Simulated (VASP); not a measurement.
Crystal: CuMo7.

```
CELL_PARAMETERS angstrom
6.38304 0.00000 0.00000
-3.19152 5.52788 0.00000
0.00000 0.00000 5.24144
ATOMIC_POSITIONS crystal
Cu 0.00000 0.00000 0.00000
Mo 0.00071 0.50036 0.00000
Mo 0.49964 0.50036 0.00000
Mo 0.49964 0.99929 0.00000
Mo 0.16737 0.33474 0.50000
Mo 0.16737 0.83263 0.50000
Mo 0.66526 0.83263 0.50000
Mo 0.66667 0.33333 0.50000
```

The cell was built by a generator and needn't be a form met in nature.

```yaml
Program: VASP 6.6.1
Task: relaxation of cell and atoms
Functional: PBE
Potentials_or_basis: VASP PAW PBE potentials, release 64 (Cu, Mo_sv)
Cutoff: 520 eV
k_mesh: 3 × 3 × 3
Occupations: gaussian, width 0.15 eV
Spin: no spin polarisation
```

At the start: pressure -37.5 GPa; volume 23.12 Å³/atom.

Q: How do energy, volume and symmetry change on relaxing?

A: Over 23 steps the energy falls by 1313.3 meV/atom and the volume is 15.58 Å³/atom (-32.6 %); space group P-6m2 (No. 187, to 0.05 Å).

Step by step:
| step | energy change (eV) | largest force (eV/Å) | pressure (GPa) | volume (Å³) |
| --- | --- | --- | --- | --- |
| 1 | 0.0000 | 0.5289 | -37.53 | 184.94 |
| 2 | 541.0171 | 4.0727 | 485.88 | 74.54 |
| 3 | -4.1275 | 0.5609 | -26.01 | 162.61 |
| 4 | -7.3478 | 0.5940 | -29.30 | 151.32 |
| 5 | 259.3826 | 0.2449 | 66.58 | 108.45 |
| 6 | -32.0200 | 3.7621 | 349.16 | 133.82 |
| 7 | -7.6344 | 0.5979 | -28.39 | 149.73 |
| 8 | -8.9400 | 0.6078 | -22.55 | 141.63 |
| 9 | -9.4518 | 0.5976 | -18.12 | 137.69 |
| 10 | -9.6684 | 0.5944 | -15.18 | 135.75 |
| 11 | -9.7657 | 0.5899 | -14.61 | 134.78 |
| 12 | -10.4102 | 0.3583 | -4.30 | 127.20 |
| 13 | -10.4820 | 0.2234 | -0.45 | 124.83 |
| 14 | -10.4903 | 0.2239 | 3.42 | 123.75 |
| 15 | -10.4872 | 0.2262 | 1.04 | 124.29 |
| 16 | -10.4883 | 0.2274 | 1.60 | 124.09 |
| 17 | -10.4944 | 0.0587 | -2.21 | 126.05 |
| 18 | -10.5036 | 0.1142 | -0.48 | 125.14 |
| 19 | -10.5036 | 0.1032 | -1.49 | 125.28 |
| 20 | -10.5036 | 0.1137 | -0.76 | 125.21 |
| 21 | -10.5051 | 0.0222 | 0.86 | 124.43 |
| 22 | -10.5071 | 0.0379 | -0.98 | 124.73 |
| 23 | -10.5063 | 0.0144 | 0.38 | 124.62 |

Final structure:
```
Cu Mo
1.0
     5.47374    0.00000    0.00000
    -2.73687    4.74040    0.00000
     0.00000    0.00000    4.80273
Cu Mo
1 7
Direct
  0.00000 0.00000 0.00000
  0.00913 0.50457 0.00000
  0.49543 0.50457 0.00000
  0.49544 0.99087 0.00000
  0.16604 0.33208 0.50000
  0.16604 0.83396 0.50000
  0.66792 0.83396 0.50000
  0.66667 0.33333 0.50000
```

Caveat: the k mesh is coarse (spacing up to 0.40 Å⁻¹), so the values aren't converged; the volume moved by over 15 % at a fixed basis, so the end points are rough; the relaxation stopped at a loose force limit of 0.08 eV/Å, so its end isn't a converged minimum.

Run time: the PBE cell relaxation behind this (8 atoms in its input) needed 16 min of wall time on one MPI rank of Intel Xeon 6975P-C (Granite Rapids). Command: `mpirun -np 1 vasp_std > vasp.out`. The host was shared with other jobs, which can slow a run.
